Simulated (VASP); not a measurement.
# Rh (a cell with a defect) in VASP: single point with r2SCAN

Aim: the single point of Rh (a cell with a defect) with r2SCAN.

All numbers are computed with VASP 6.6.1; they aren't measurements. Logs are shortened: lines on timing, memory, paths and dates and some standing lists are left out, and cuts for length are marked.

## (1) The cell of the first run

The cell holds a defect, 3 atoms: a = 4.003 Å, b = 4.010 Å, c = 4.012 Å, α = 90.01°, β = 90.05°, γ = 89.98°.

## (2) Single point, r2SCAN

POSCAR

```
Rh
1.0
    4.0030190000      0.0008220000     -0.0017820000
    0.0008220000      4.0104200000     -0.0001810000
   -0.0017820000     -0.0001810000      4.0116200000
Rh
3
Direct
    0.9538460000      0.5528360000      0.4875080000
    0.5011590000      0.9625420000      0.4881600000
    0.4545130000      0.4987500000      0.9726510000
```

INCAR.step1

```
SYSTEM = Rh
  PREC = Accurate
  ENCUT = 520
  ISMEAR = -1
  SIGMA = 0.1
  LREAL = .FALSE.
  LASPH = .TRUE.
  NELM = 100
  NBANDS = 30
  GGA = PE
  ALGO = Normal
  EDIFF = 1E-4
  LWAVE = .TRUE.
  LCHARG = .FALSE.
```

INCAR.step2

```
SYSTEM = Rh
  PREC = Accurate
  ENCUT = 520
  EDIFF = 1E-6
  ISMEAR = -1
  SIGMA = 0.1
  LREAL = .FALSE.
  LASPH = .TRUE.
  NELM = 100
  ALGO = Normal
  ISIF = 2
  LWAVE = .FALSE.
  LCHARG = .FALSE.
  METAGGA = R2SCAN
  LMIXTAU = .TRUE.
  NBANDS = 30
  ISTART = 1
```

KPOINTS

```
regular mesh
0
G
  5 5 5
  0 0 0
```

Potentials or basis: VASP PAW PBE potentials, release 64 (Rh_pv).

Started as:

```bash
cat potpaw_PBE.64/Rh_pv/POTCAR > POTCAR
cp INCAR.step1 INCAR
mpirun -np 1 vasp_std > vasp.out
cp INCAR.step2 INCAR
mpirun -np 1 vasp_std > vasp.out
```

OUTCAR:

```text
SYSTEM = Rh
   PREC = Accurate
   ENCUT = 520
   EDIFF = 1E-6
   ISMEAR = -1
   LREAL = .FALSE.
   LASPH = .TRUE.
   NELM = 100
   ISIF = 2
   METAGGA = R2SCAN
   ISTART = 1

 ion  position               nearest neighbor table
   1  0.954  0.553  0.488-   2 2.45   2 2.74   3 2.80   3 2.80   3 2.88   3 2.89   2 2.98   2 3.22

   2  0.501  0.963  0.488-   1 2.45   3 2.70   1 2.74   3 2.79   3 2.90   1 2.98   3 2.99   1 3.22

   3  0.455  0.499  0.973-   2 2.70   2 2.79   1 2.80   1 2.80   1 2.88   1 2.89   2 2.90   2 2.99

  LATTYP: Found a triclinic cell.
 ALAT       =     4.0030194810
 B/A-ratio  =     1.0021486078
 C/A-ratio  =     1.0018487563
 COS(alpha) =     0.0000903424
 COS(beta)  =     0.0004103311
 COS(gamma) =     0.0008893827

  Lattice vectors:

 A1 = (   4.0030190000,   0.0008220000,  -0.0017820000)
 A2 = (   0.0017820000,   0.0001810000,  -4.0116200000)
 A3 = (   0.0008220000,   4.0104200000,  -0.0001810000)

Analysis of symmetry for initial positions (statically):
=====================================================================
 Subroutine PRICEL returns:
 Original cell was already a primitive cell.

 Routine SETGRP: Setting up the symmetry group for a
 triclinic supercell.

 Subroutine GETGRP returns: Found  1 space group operations
 (whereof  1 operations were pure point group operations)
 out of a pool of  2 trial point group operations.

The static configuration has the point symmetry C_1 .

Analysis of symmetry for dynamics (positions and initial velocities):
=====================================================================
 Subroutine PRICEL returns:
 Original cell was already a primitive cell.

 Routine SETGRP: Setting up the symmetry group for a
 triclinic supercell.

 Subroutine GETGRP returns: Found  1 space group operations
 (whereof  1 operations were pure point group operations)
 out of a pool of  2 trial point group operations.

The dynamic configuration has the point symmetry C_1 .

 Subroutine INISYM returns: Found  1 space group operations
 (whereof  1 operations are pure point group operations),
 and found     1 'primitive' translations

----------------------------------------------------------------------------------------

                                     Primitive cell

  volume of cell :      64.4017

  direct lattice vectors                    reciprocal lattice vectors
     4.003019000  0.000822000 -0.001782000     0.249811515 -0.000051198  0.000110966
     0.000822000  4.010420000 -0.000181000    -0.000051198  0.249350453  0.000011228
    -0.001782000 -0.000181000  4.011620000     0.000110966  0.000011228  0.249275903

  length of vectors
     4.003019481  4.010420088  4.011620400     0.249811545  0.249350459  0.249275928

  position of ions in fractional coordinates (direct lattice)
     0.953846000  0.552836000  0.487508000
     0.501159000  0.962542000  0.488160000
     0.454513000  0.498750000  0.972651000

  ion indices of the primitive-cell ions
   primitive index   ion index
                 1           1
                 2           2
                 3           3

----------------------------------------------------------------------------------------

 KPOINTS: regular mesh

Automatic generation of k-mesh.
 Grid dimensions read from file:
 generate k-points for:    5    5    5

 Generating k-lattice:

  Cartesian coordinates                     Fractional coordinates (reciprocal lattice)
     0.049962303 -0.000010240  0.000022193     0.200000000  0.000000000  0.000000000
    -0.000010240  0.049870091  0.000002246    -0.000000000  0.200000000  0.000000000
     0.000022193  0.000002246  0.049855181     0.000000000 -0.000000000  0.200000000

  Length of vectors
     0.049962309  0.049870092  0.049855186

  Shift w.r.t. Gamma in fractional coordinates (k-lattice)
     0.000000000  0.000000000  0.000000000

 Subroutine IBZKPT returns following result:
 ===========================================

 Found     63 irreducible k-points:

 Following reciprocal coordinates:
            Coordinates               Weight
  0.000000  0.000000  0.000000      1.000000
  0.200000  0.000000  0.000000      2.000000
  0.400000 -0.000000  0.000000      2.000000
 -0.000000  0.200000 -0.000000      2.000000
  0.200000  0.200000 -0.000000      2.000000
  0.400000  0.200000  0.000000      2.000000
[... 16 lines left out ...]
 -0.200000  0.200000  0.200000      2.000000
 -0.000000  0.400000  0.200000      2.000000
 [... further k-points ...]
   k-points           NKPTS =     63   k-points in BZ     NKDIM =     63   number of bands    NBANDS=     30
   number of dos      NEDOS =    301   number of ions     NIONS =      3
   total plane-waves  NPLWV =  27000
   dimension x,y,z NGX =    30 NGY =   30 NGZ =   30
   dimension x,y,z NGXF=    60 NGYF=   60 NGZF=   60
   ions per type =               3
   NGX,Y,Z   is equivalent  to a cutoff of  12.46, 12.44, 12.43 a.u.
   NGXF,Y,Z  is equivalent  to a cutoff of  24.92, 24.87, 24.86 a.u.
 SYSTEM =  Rh
   PREC   = accura    normal or accurate (medium, high low for compatibility)
   ISTART =      1    job   : 0-new  1-cont  2-samecut
   ICHARG =      0    charge: 1-file 2-atom 10-const
   ISPIN  =      1    spin polarized calculation?
   LNONCOLLINEAR =      F non collinear calculations
   LSORBIT =      F    spin-orbit coupling
   LASPH  =      T    aspherical Exc in radial PAW
   ENCUT  =  520.0 eV  38.22 Ry    6.18 a.u.   7.44  7.46  7.46*2*pi/ulx,y,z
   NELM   =    100;   NELMIN=  2; NELMDL=  0     # of ELM steps
   EDIFF  = 0.1E-05   stopping-criterion for ELM
   LREAL  =      F    real-space projection
   EDIFFG = 0.1E-04   stopping-criterion for IOM
   NSW    =      0    number of steps for IOM
   IBRION =     -1    ionic relax: 0-MD 1-quasi-New 2-CG
   NFREE  =      0    steps in history (QN), initial steepest desc. (CG)
   ISIF   =      2    stress and relaxation
   ISYM   =      2    0-nonsym 1-usesym 2-fastsym
   POTIM  = 0.5000    time-step for ionic-motion
   TEBEG  =    0.0;   TEEND  =   0.0 temperature during run
   PSTRESS=    0.0 pullay stress
   NELECT =      45.0000    total number of electrons
   NUPDOWN=      -1.0000    fix difference up-down
   EMIN   =  10.00;   EMAX   =-10.00  energy-range for DOS
   EFERMI =   0.00;   METHOD = LEGACY
   ISMEAR =    -1;   SIGMA  =   0.10  broadening in eV -4-tet -1-fermi 0-gaus
   EFERMI_NEDOS =   21; number of points for ismear=-14 and -15
   IALGO  =     38    algorithm
   IMIX   =      4    mixing-type and parameters
     AMIX     =   0.40;   BMIX     =  1.00
     AMIX_MAG =   1.60;   BMIX_MAG =  1.00
  volume/ion in A,a.u.               =      21.47       144.87
  Fermi-wavevector in a.u.,A,eV,Ry     =   1.452713  2.745230 28.713411  2.110376
  Thomas-Fermi vector in A             =   2.570064
   LORBIT       =      0    0 simple, 1 ext, 2 COOP (PROOUT), +10 PAW based schemes
   METAGGA = R2SCAN    functional components
   LHFCALC =     F    Hartree Fock is set to
   AEXX    =    0.0000 exact exchange contribution
   IVDW    =     0    specifies the selected vdW correction
   LEPSILON=     F    determine dielectric tensor
   LRPA    =     F    only Hartree local field effects (RPA)
 non-spin polarized calculation
  energy-cutoff  :      520.00
  volume of cell :       64.40
 maximum number of plane-waves:      1763
 NGX is ok and might be reduce to    30
   NGX = 15   NGY = 15   NGZ = 15

 number of electron      44.9999997 magnetization

 Free energy of the ion-electron system (eV)
  ---------------------------------------------------
  ext. energy  EPLUGINS =         0.00000000
  ---------------------------------------------------
  free energy    TOTEN  =       -68.78698406 eV

  energy without entropy =      -68.56082637  energy(sigma->0) =      -68.67390522

 E-fermi :   5.3023     XC(G=0): -11.8110

 val. band max:        5.3018290767   @ k =   0.4000   0.4000   0.2000
 cond. band min:       5.3179393050   @ k =   0.4000  -0.0000   0.2000
 fundamental gap:      0.0161102282
 Fermi energy:         5.3022872786

 k-point     1 :       0.0000    0.0000    0.0000
  band No.  band energies     occupation
      1     -42.4675      2.00000
      2     -42.1575      2.00000
      3     -42.0951      2.00000
      4     -41.9292      2.00000
      5     -41.8890      2.00000
      6     -41.8794      2.00000
[... 22 lines left out ...]
     29      15.4255      0.00000
     30      15.6732      0.00000

 k-point     2 :       0.2000    0.0000    0.0000
  band No.  band energies     occupation
      1     -42.4623      2.00000
      2     -42.1413      2.00000
      3     -42.0796      2.00000
      4     -41.9643      2.00000
      5     -41.8870      2.00000
      6     -41.8687      2.00000
[... 22 lines left out ...]
     29      15.4802      0.00000
     30      16.1210      0.00000

 k-point     3 :       0.4000   -0.0000    0.0000
  band No.  band energies     occupation
      1     -42.4538      2.00000
      2     -42.1024      2.00000
      3     -42.0488      2.00000
      4     -42.0151      2.00000
      5     -41.9042      2.00000
      6     -41.8595      2.00000
[... 22 lines left out ...]
     29      15.2657      0.00000
     30      16.0805      0.00000

 k-point     4 :      -0.0000    0.2000   -0.0000
  band No.  band energies     occupation
      1     -42.4609      2.00000
      2     -42.1415      2.00000
      3     -42.0801      2.00000
      4     -41.9455      2.00000
      5     -41.8913      2.00000
      6     -41.8861      2.00000
[... 22 lines left out ...]
     29      15.6624      0.00000
     30      16.1411      0.00000

 k-point     5 :       0.2000    0.2000   -0.0000
  band No.  band energies     occupation
      1     -42.4720      2.00000
      2     -42.1079      2.00000
      3     -42.0646      2.00000
      4     -41.9865      2.00000
      5     -41.8887      2.00000
      6     -41.8665      2.00000
[... 22 lines left out ...]
     29      15.7011      0.00000
     30      16.0892      0.00000
[... 526 lines left out ...]
     29      13.5203      0.00000
     30      14.3082      0.00000

 k-point    22 :      -0.4000    0.2000    0.2000
  band No.  band energies     occupation
      1     -42.4626      2.00000
      2     -42.1434      2.00000
      3     -42.0170      2.00000
      4     -41.9870      2.00000
      5     -41.9281      2.00000
      6     -41.8509      2.00000
[... 22 lines left out ...]
     29      13.4754      0.00000
     30      14.3115      0.00000

 k-point    23 :      -0.2000    0.2000    0.2000
  band No.  band energies     occupation
      1     -42.4509      2.00000
      2     -42.1624      2.00000
      3     -42.0350      2.00000
      4     -41.9681      2.00000
      5     -41.9037      2.00000
      6     -41.8640      2.00000
[... 22 lines left out ...]
     29      16.0069      0.00000
     30      16.2604      0.00000

 k-point    24 :      -0.0000    0.4000    0.2000
  band No.  band energies     occupation
      1     -42.4493      2.00000
      2     -42.1287      2.00000
      3     -42.0239      2.00000
      4     -41.9734      2.00000
      5     -41.9181      2.00000
      6     -41.8988      2.00000
[... 22 lines left out ...]
     29      14.0602      0.00000
     30      15.9939      0.00000

 [... further k-points ...]
[... 5 lines left out ...]
  --------------------------------------------------------------------------------------
  -------------------------------------------------------------------------------------
  Total       -9.5143870     -9.3253598    -10.0642411     -1.1250594     -0.2472557     -0.0396921
  in kB     -236.6977911   -231.9951935   -250.3769951    -27.9890950     -6.1511973     -0.9874565
  external PRESSURE =    -239.6899932 kB  Pullay stress =       0.0000000 kB

 VOLUME and BASIS-vectors are now :
 -----------------------------------------------------------------------------
  energy-cutoff  :      520.00
  volume of cell :       64.40
      direct lattice vectors                 reciprocal lattice vectors
     4.003019000  0.000822000 -0.001782000     0.249811515 -0.000051198  0.000110966
     0.000822000  4.010420000 -0.000181000    -0.000051198  0.249350453  0.000011228
    -0.001782000 -0.000181000  4.011620000     0.000110966  0.000011228  0.249275903

 POSITION                                       TOTAL-FORCE (eV/Angst)
 -----------------------------------------------------------------------------------
      3.81785      2.21780      1.95390         0.372921     -0.169256      0.001662
      2.00607      3.86052      1.95725        -0.275319      0.224299      0.012296
      1.81810      2.00039      3.90101        -0.097602     -0.055044     -0.013958
 -----------------------------------------------------------------------------------
    total drift:                                0.000327     -0.000056      0.000126

  FREE ENERGIE OF THE ION-ELECTRON SYSTEM (eV)
  ---------------------------------------------------
  free  energy   TOTEN  =       -68.7869840569 eV

  energy  without entropy=      -68.5608263737  energy(sigma->0) =      -68.67390522
```

Run time: 6.8 min. Hardware: 1 thread of Intel Xeon Platinum 8488C (Sapphire Rapids), shared host; peak memory 0.22 GiB.

What came out:

```
Free energy            : -68.7870 eV
Pressure               : -24.0 GPa
Largest force          : 0.410 eV/Å
Band gap on the k mesh : zero (an odd number of electrons rules out a gap without spin polarisation)
```

Forces in eV/Å, atoms in the order of the input:
```
Rh   0.373 -0.169  0.002
Rh  -0.275  0.224  0.012
Rh  -0.098 -0.055 -0.014
```

Caveat: the PAW data sets were made with another functional, which shifts forces and pressure a little.
